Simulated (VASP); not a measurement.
A cell of AlN (zinc blende) near equilibrium:

```yaml
crystal:
  lattice:
    - [0.00000, 2.20055, 2.20055]
    - [2.20055, 0.00000, 2.20055]
    - [2.20055, 2.20055, 0.00000]
  atoms:
    - { symbol: Al, position: [0.00000, 0.00000, 0.00000] }
    - { symbol: N, position: [0.25000, 0.25000, 0.25000] }
```

The numbers are results of PBE GGA, VASP's PBE PAW potentials (set 64) (plane waves; VASP), not measurements.

```tsv
run	ΔE (meV/atom)	σxx	σyy	σzz	largest shear component, with its sign (GPa)	gap (eV)
as it is	0.0	-0.12	-0.12	-0.12	0.00	3.31
after one change	3.9	3.10	5.58	3.10	0.00	3.20
```
Stress is in GPa, positive when the cell is compressed; gaps are those on the k-mesh, and 0.00 means metallic.

**Question.** What was changed between the two runs?
(A) uniaxial strain of -2.0 % along y
(B) uniaxial strain of +1.0 % along z
(C) shear strain γ_yz = -4.0 %
(D) isotropic strain of +0.5 %

**Answer.** A, uniaxial strain of -2.0 % along y

The compound is AlN in the zinc blende structure, a metastable form; wurtzite is the usual one.
